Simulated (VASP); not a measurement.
# InB2As3 (Imm2) in VASP: further runs, part 2 of 2

VASP 6.6.1.

**4. Single point, r2SCAN**

Input file POSCAR:

```
InB2As3
1.0
   -1.8083375880      5.5019372834      2.6656198009
    1.8083375880     -5.5019372834      2.6656198009
    1.8083375880      5.5019372834     -2.6656198009
B As In
2 3 1
Direct
    0.6764810349      1.0032059198      0.6732751151
    0.3299308048      0.0032059198      0.3267248849
    0.4785022690      0.2852973799      0.1932048891
    0.0920924908      0.2852973799      0.8067951109
    0.6676156193      0.1676156193      0.5000000000
    0.0053777812      0.0053777812      0.0000000000
```

Input file INCAR.step1:

```
SYSTEM = InB2As3
  PREC = Accurate
  ENCUT = 520
  ISMEAR = -1
  SIGMA = 0.02
  LREAL = .FALSE.
  LASPH = .TRUE.
  NELM = 80
  NBANDS = 26
  GGA = PE
  ALGO = Normal
  EDIFF = 1E-4
  LWAVE = .TRUE.
  LCHARG = .FALSE.
```

Input file INCAR.step2:

```
SYSTEM = InB2As3
  PREC = Accurate
  ENCUT = 520
  EDIFF = 1E-7
  ISMEAR = -1
  SIGMA = 0.02
  LREAL = .FALSE.
  LASPH = .TRUE.
  NELM = 80
  ALGO = Normal
  ISIF = 2
  LWAVE = .FALSE.
  LCHARG = .TRUE.
  METAGGA = R2SCAN
  LMIXTAU = .TRUE.
  LELF = .TRUE.
  LVHAR = .TRUE.
  NBANDS = 26
  ISTART = 1
```

Input file KPOINTS:

```
Automatic mesh
0
G
  8 8 8
  0 0 0
```

Potentials or basis: VASP PAW PBE potentials, release 64 (B, As, In_d).

Started as:

```bash
cat potpaw_PBE.64/B/POTCAR potpaw_PBE.64/As/POTCAR potpaw_PBE.64/In_d/POTCAR > POTCAR
cp INCAR.step1 INCAR
mpirun -np 1 vasp_std > vasp.out
cp INCAR.step2 INCAR
mpirun -np 1 vasp_std > vasp.out
```

OUTCAR:

```text
SYSTEM = InB2As3
   PREC = Accurate
   ENCUT = 520
   EDIFF = 1E-7
   ISMEAR = -1
   LREAL = .FALSE.
   LASPH = .TRUE.
   NELM = 80
   ISIF = 2
   METAGGA = R2SCAN
   ISTART = 1

 ion  position               nearest neighbor table
   1  0.676  0.003  0.673-   5 2.10   4 2.10   3 2.16   3 2.16
   2  0.330  0.003  0.327-   5 2.10   3 2.10   4 2.16   4 2.16
   3  0.479  0.285  0.193-   2 2.10   1 2.16   1 2.16   6 2.60
   4  0.092  0.285  0.807-   1 2.10   2 2.16   2 2.16   6 2.60
   5  0.668  0.168  0.500-   2 2.10   1 2.10   6 2.55   6 2.55
   6  0.005  0.005  0.000-   5 2.55   5 2.55   3 2.60   4 2.60

  LATTYP: Found a body centered orthorhombic cell.
 ALAT       =     3.6166751760
 B/A-ratio  =     1.4740719977
 C/A-ratio  =     3.0425388047

  Lattice vectors:

 A1 = (  -1.8083375880,   5.5019372834,  -2.6656198009)
 A2 = (   1.8083375880,   5.5019372834,   2.6656198009)
 A3 = (   1.8083375880,  -5.5019372834,  -2.6656198009)

Analysis of symmetry for initial positions (statically):
=====================================================================
 Subroutine PRICEL returns:
 Original cell was already a primitive cell.

 Routine SETGRP: Setting up the symmetry group for a
 body centered orthorhombic supercell.

 Subroutine GETGRP returns: Found  4 space group operations
 (whereof  4 operations were pure point group operations)
 out of a pool of  8 trial point group operations.

The static configuration has the point symmetry C_2v.

Analysis of symmetry for dynamics (positions and initial velocities):
=====================================================================
 Subroutine PRICEL returns:
 Original cell was already a primitive cell.

 Routine SETGRP: Setting up the symmetry group for a
 body centered orthorhombic supercell.

 Subroutine GETGRP returns: Found  4 space group operations
 (whereof  4 operations were pure point group operations)
 out of a pool of  8 trial point group operations.

The dynamic configuration has the point symmetry C_2v.

 Subroutine INISYM returns: Found  4 space group operations
 (whereof  4 operations are pure point group operations),
 and found     1 'primitive' translations

----------------------------------------------------------------------------------------

                                     Primitive cell

  volume of cell :     106.0848

  direct lattice vectors                    reciprocal lattice vectors
    -1.808337588  5.501937283  2.665619801     0.000000000  0.090877081  0.187573637
     1.808337588 -5.501937283  2.665619801     0.276497045  0.000000000  0.187573637
     1.808337588  5.501937283 -2.665619801     0.276497045  0.090877081  0.000000000

  length of vectors
     6.375494304  6.375494304  6.375494304     0.208428676  0.334117472  0.291048552

  position of ions in fractional coordinates (direct lattice)
     0.676481035  0.003205920  0.673275115
     0.329930805  0.003205920  0.326724885
     0.478502269  0.285297380  0.193204889
     0.092092491  0.285297380  0.806795111
     0.667615619  0.167615619  0.500000000
     0.005377781  0.005377781  0.000000000

  ion indices of the primitive-cell ions
   primitive index   ion index
                 1           1
[... 31 lines left out ...]

 Following reciprocal coordinates:
            Coordinates               Weight
  0.000000  0.000000  0.000000      1.000000
  0.125000 -0.000000  0.000000      4.000000
  0.250000 -0.000000  0.000000      4.000000
  0.375000 -0.000000  0.000000      4.000000
  0.500000 -0.000000  0.000000      2.000000
 -0.000000  0.125000  0.000000      4.000000
[... 16 lines left out ...]
  0.125000  0.375000  0.000000      8.000000
  0.250000  0.375000  0.000000      8.000000
 [... further k-points ...]
   k-points           NKPTS =     95   k-points in BZ     NKDIM =     95   number of bands    NBANDS=     26
   number of dos      NEDOS =    301   number of ions     NIONS =      6
   total plane-waves  NPLWV = 110592
   dimension x,y,z NGX =    48 NGY =   48 NGZ =   48
   dimension x,y,z NGXF=    96 NGYF=   96 NGZF=   96
   ions per type =               2   3   1
   NGX,Y,Z   is equivalent  to a cutoff of  12.52, 12.52, 12.52 a.u.
   NGXF,Y,Z  is equivalent  to a cutoff of  25.03, 25.03, 25.03 a.u.
 SYSTEM =  InB2As3
   PREC   = accura    normal or accurate (medium, high low for compatibility)
   ISTART =      1    job   : 0-new  1-cont  2-samecut
   ICHARG =      0    charge: 1-file 2-atom 10-const
   ISPIN  =      1    spin polarized calculation?
   LNONCOLLINEAR =      F non collinear calculations
   LSORBIT =      F    spin-orbit coupling
   LASPH  =      T    aspherical Exc in radial PAW
   ENCUT  =  520.0 eV  38.22 Ry    6.18 a.u.  11.85 11.85 11.85*2*pi/ulx,y,z
   NELM   =     80;   NELMIN=  2; NELMDL=  0     # of ELM steps
   EDIFF  = 0.1E-06   stopping-criterion for ELM
   LREAL  =      F    real-space projection
   EDIFFG = 0.1E-05   stopping-criterion for IOM
   NSW    =      0    number of steps for IOM
   IBRION =     -1    ionic relax: 0-MD 1-quasi-New 2-CG
   NFREE  =      0    steps in history (QN), initial steepest desc. (CG)
   ISIF   =      2    stress and relaxation
   ISYM   =      2    0-nonsym 1-usesym 2-fastsym
   POTIM  = 0.5000    time-step for ionic-motion
   TEBEG  =    0.0;   TEEND  =   0.0 temperature during run
   PSTRESS=    0.0 pullay stress
   NELECT =      34.0000    total number of electrons
   NUPDOWN=      -1.0000    fix difference up-down
   EMIN   =  10.00;   EMAX   =-10.00  energy-range for DOS
   EFERMI =   0.00;   METHOD = LEGACY
   ISMEAR =    -1;   SIGMA  =   0.02  broadening in eV -4-tet -1-fermi 0-gaus
   EFERMI_NEDOS =   21; number of points for ismear=-14 and -15
   IALGO  =     38    algorithm
   IMIX   =      4    mixing-type and parameters
     AMIX     =   0.40;   BMIX     =  1.00
     AMIX_MAG =   1.60;   BMIX_MAG =  1.00
  volume/ion in A,a.u.               =      17.68       119.32
  Fermi-wavevector in a.u.,A,eV,Ry     =   1.120340  2.117136 17.077526  1.255163
  Thomas-Fermi vector in A             =   2.256986
   LORBIT       =      0    0 simple, 1 ext, 2 COOP (PROOUT), +10 PAW based schemes
   METAGGA = R2SCAN    functional components
   LHFCALC =     F    Hartree Fock is set to
   AEXX    =    0.0000 exact exchange contribution
   IVDW    =     0    specifies the selected vdW correction
   LEPSILON=     F    determine dielectric tensor
   LRPA    =     F    only Hartree local field effects (RPA)
 non-spin polarized calculation
  energy-cutoff  :      520.00
  volume of cell :      106.08
 maximum number of plane-waves:      2882
   NGX = 23   NGY = 23   NGZ = 23

 number of electron      33.9999998 magnetization

 Free energy of the ion-electron system (eV)
  ---------------------------------------------------
  ext. energy  EPLUGINS =         0.00000000
  ---------------------------------------------------
  free energy    TOTEN  =       -81.21794416 eV

  energy without entropy =      -81.21794373  energy(sigma->0) =      -81.21794394

 E-fermi :   6.6260     XC(G=0): -10.6804

 val. band max:        6.4444145885   @ k =   0.0000   0.0000   0.0000
 cond. band min:       6.8064650899   @ k =   0.5000   0.5000   0.5000
 fundamental gap:      0.3620505014
 Fermi energy:         6.6259897101

 k-point     1 :       0.0000    0.0000    0.0000
  band No.  band energies     occupation
      1      -9.6525      2.00000
      2      -9.5218      2.00000
      3      -9.4282      2.00000
      4      -9.4042      2.00000
      5      -9.3384      2.00000
      6      -9.1033      2.00000
[... 685 lines left out ...]
     25      11.7268      0.00000
     26      12.3464      0.00000

 [... further k-points ...]

------------------------ aborting loop because EDIFF is reached ----------------------------------------

  FORCE on cell =-STRESS in cart. coord.  units (eV):
  Direction    XX          YY          ZZ          XY          YZ          ZX
  --------------------------------------------------------------------------------------
  -------------------------------------------------------------------------------------
  Total        0.0512221      0.0515630      0.0459950      0.0000000      0.0000000      0.0000000
  in kB        0.7735963      0.7787448      0.6946529      0.0000000      0.0000000      0.0000000
  external PRESSURE =       0.7489980 kB  Pullay stress =       0.0000000 kB

 VOLUME and BASIS-vectors are now :
 -----------------------------------------------------------------------------
  energy-cutoff  :      520.00
  volume of cell :      106.08
      direct lattice vectors                 reciprocal lattice vectors
    -1.808337588  5.501937283  2.665619801     0.000000000  0.090877081  0.187573637
     1.808337588 -5.501937283  2.665619801     0.276497045  0.000000000  0.187573637
     1.808337588  5.501937283 -2.665619801     0.276497045  0.090877081  0.000000000

 POSITION                                       TOTAL-FORCE (eV/Angst)
 -----------------------------------------------------------------------------------
      0.00000      7.40863      0.01709        -0.000000      0.002177     -0.006732
     -0.00000      3.59524      0.01709        -0.000000     -0.002177     -0.006732
      0.00000      2.12600      1.52099         0.000000     -0.004742      0.001884
      1.80834      3.37593     -1.14463         0.000000      0.004742      0.001884
      0.00000      5.50194      0.89360         0.000000      0.000000      0.008309
      0.00000      0.00000      0.02867        -0.000000     -0.000000      0.001386
 -----------------------------------------------------------------------------------
    total drift:                                0.000019      0.000051     -0.000356

  FREE ENERGIE OF THE ION-ELECTRON SYSTEM (eV)
  ---------------------------------------------------
  free  energy   TOTEN  =       -81.2179441585 eV

  energy  without entropy=      -81.2179437308  energy(sigma->0) =      -81.21794394
```

It took 14 min on 1 thread of Intel Xeon 6975P-C (Granite Rapids), shared host; peak memory 0.54 GiB.

Results:

```yaml
Free_energy: -81.2179 eV
Pressure: 0.1 GPa
Largest_force: 0.008 eV/Å
Band_gap_on_the_k_mesh: 0.36 eV, indirect (least direct gap 0.49 eV)
```

Forces in eV/Å, atoms in the order of the input:
```
B    0.000  0.002 -0.007
B    0.000 -0.002 -0.007
As   0.000 -0.005  0.002
As   0.000  0.005  0.002
As   0.000  0.000  0.008
In   0.000  0.000  0.001
```

Caveat: the PAW data sets were made with another functional, which shifts forces and pressure a little; spin-orbit coupling is left out, which moves the levels of the heavy elements.

**5. Summary**

```csv
level,cell,gap on the mesh (eV),pressure (GPa),largest force (eV/Å)
PBE,"a = 6.375 Å, angles 147.0, 60.7, 130.6°, 6 atoms",0.10,2.2,0.17
PBE,"a = 6.414 Å, angles 147.0, 60.7, 130.5°, 6 atoms",0.09,0.3,0.02
r2SCAN,"a = 6.375 Å, angles 147.0, 60.7, 130.6°, 6 atoms",0.36,0.1,0.01
```

Alike in all rows: task single point; potentials or basis VASP PAW PBE potentials, release 64 (B, As, In_d); no spin polarisation; k mesh 8 × 8 × 8; cutoff (eV) 520; smearing fermi-dirac 0.02 eV.

Caveats: spin-orbit coupling is left out, which moves the levels of the heavy elements; the PAW data sets were made with another functional, which shifts forces and pressure a little (some runs).

Absolute energies hang on the potentials; compare differences alone.
